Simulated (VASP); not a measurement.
VASP runs on In2Au (space group Fm-3m) share one base input (PBE GGA, plane waves, VASP's PBE PAW potentials (set 64)) and change the settings named in each case.

File POSCAR:
```
In2Au
4.649920
  0.0000000000   0.7071067889   0.7071067889
  0.7071067889   0.0000000000   0.7071067889
  0.7071067889   0.7071067889   0.0000000000
In Au
2 1
Cart
  1.0606601834   1.0606601834   1.0606601834
  0.3535533945   0.3535533945   0.3535533945
  0.0000000000   0.0000000000   0.0000000000
```

**INCAR**
```
SYSTEM = In2Au
PREC = Accurate
ENCUT = 400
EDIFF = 1E-6
NELM = 100
ALGO = Normal
LREAL = .FALSE.
LASPH = .TRUE.
ISMEAR = 1
SIGMA = 0.1
GGA = PE
LMAXMIX = 6
LWAVE = .FALSE.
LCHARG = .FALSE.
ISIF = 2
```

File KPOINTS:
```
Automatic mesh
0
Gamma
  7 7 7
0 0 0
```

POTCAR, in this order: In_d Au (PBE.64 set). Program: vasp_std.

```json
[
 {"change": "base run", "E(σ→0) (eV/atom)": "-3.0097", "pressure (GPa)": "3.71", "−TS (eV)": "-0.0017", "irreducible k-points": "20"},
 {"change": "KPOINTS 1×1×1 Γ-centred mesh", "E(σ→0) (eV/atom)": "2.8408", "pressure (GPa)": "50.15", "−TS (eV)": "-0.0846", "irreducible k-points": "1"},
 {"change": "KPOINTS 2×2×2 Γ-centred mesh", "E(σ→0) (eV/atom)": "-2.5549", "pressure (GPa)": "7.21", "−TS (eV)": "-0.0264", "irreducible k-points": "3"},
 {"change": "KPOINTS 6×6×6 Γ-centred mesh", "E(σ→0) (eV/atom)": "[?]", "pressure (GPa)": "[?]", "−TS (eV)": "[?]", "irreducible k-points": "16"},
 {"change": "KPOINTS 8×8×8 Γ-centred mesh", "E(σ→0) (eV/atom)": "[?]", "pressure (GPa)": "2.95", "−TS (eV)": "[?]", "irreducible k-points": "29"},
 {"change": "KPOINTS 10×10×10 Γ-centred mesh", "E(σ→0) (eV/atom)": "-3.0109", "pressure (GPa)": "2.95", "−TS (eV)": "-0.0013", "irreducible k-points": "47"},
 {"change": "KPOINTS 12×12×12 Γ-centred mesh", "E(σ→0) (eV/atom)": "-3.0096", "pressure (GPa)": "3.15", "−TS (eV)": "-0.0006", "irreducible k-points": "72"},
 {"change": "KPOINTS 13×13×13 Γ-centred mesh", "E(σ→0) (eV/atom)": "-3.0103", "pressure (GPa)": "3.06", "−TS (eV)": "-0.0004", "irreducible k-points": "84"}
]
```

**Question.** Fill in the missing entries.

**Answer.** 
- KPOINTS 8×8×8 Γ-centred mesh, E(σ→0) (eV/atom): -3.0154
- KPOINTS 8×8×8 Γ-centred mesh, −TS (eV): 0.0010
- KPOINTS 6×6×6 Γ-centred mesh, E(σ→0) (eV/atom): -3.0168
- KPOINTS 6×6×6 Γ-centred mesh, pressure (GPa): 3.65
- KPOINTS 6×6×6 Γ-centred mesh, −TS (eV): -0.0026

Unless said otherwise, spin-orbit coupling is left out, though it shifts the bands of the heavy elements here.

Left out are runs that ran out of time, are held back, or changed the cell or the kind of run, fixed moments of cells without a moment, rows past the twelfth, gaps on odd meshes, pressures of charged cells and columns that move by less than the noise.

The structure comes from a computed database's In2Au entry (Fm-3m); how it stands against other phases isn't given here. The cell was not relaxed at this level. The electron count is odd and the run is not spin-polarised, which forces a metal.
